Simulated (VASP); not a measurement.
These are PBE GGA, VASP's PBE PAW potentials (set 64) (plane waves; VASP) values and carry that method's errors.

The input files of a VASP run:

### POSCAR
```
KCl
1.0
  0.0000000000   3.2147610000   3.2147610000
  3.2147610000   0.0000000000   3.2147610000
  3.2147610000   3.2147610000   0.0000000000
K Cl
1 1
direct
  0.0000000000   0.0000000000   0.0000000000
  0.5000000000   0.5000000000   0.5000000000
```

File KPOINTS:
```
Automatic mesh
0
G
 13 13 13
```

**INCAR**
```
SYSTEM = KCl
PREC = Accurate
ENCUT = 420
EDIFF = 1E-09
NELM = 100
ALGO = Normal
LREAL = .FALSE.
LASPH = .TRUE.
ISMEAR = 0
SIGMA = 0.01
GGA = PE
LWAVE = .FALSE.
LCHARG = .FALSE.
ISIF = 2
```

POTCAR, in this order: K_sv Cl (PBE.64 set). Program: vasp_std.

Gaps are read on the run's mesh, which can miss a band edge.

Task: What does the run give for the energy per atom (σ→0), band gap (on the k-mesh)?

Result: 
```yaml
energy per atom (σ→0): -3.405 eV/atom
band gap (on the k-mesh): 4.97 eV
```

File OSZICAR:
```
...
DAV:  11    -0.680947334460E+01   -0.13332E-04   -0.22472E-05  2916   0.335E-02    0.602E-03
DAV:  12    -0.680947724819E+01   -0.39036E-05   -0.58891E-06  2456   0.177E-02    0.292E-03
DAV:  13    -0.680947741949E+01   -0.17130E-06   -0.77191E-07  2624   0.691E-03    0.720E-04
DAV:  14    -0.680947753651E+01   -0.11703E-06   -0.74117E-08  2584   0.220E-03    0.140E-04
DAV:  15    -0.680947754349E+01   -0.69758E-08   -0.23369E-09  2576   0.331E-04    0.409E-05
DAV:  16    -0.680947754215E+01    0.13356E-08   -0.35359E-10  1928   0.170E-04    0.223E-05
DAV:  17    -0.680947754295E+01   -0.79217E-09   -0.56330E-11  1856   0.631E-05
   1 F= -.68094775E+01 E0= -.68094775E+01  d E =-.282657E-13
```

The structure comes from a computed database's KCl entry; how it stands against other phases isn't given here. The cell was not relaxed at this level. The run is one of a series of settings (EDIFF = 1E-09, ENCUT = 420, KPOINTS 13×13×13 Γ-centred mesh against the base run), some of them coarse on purpose.
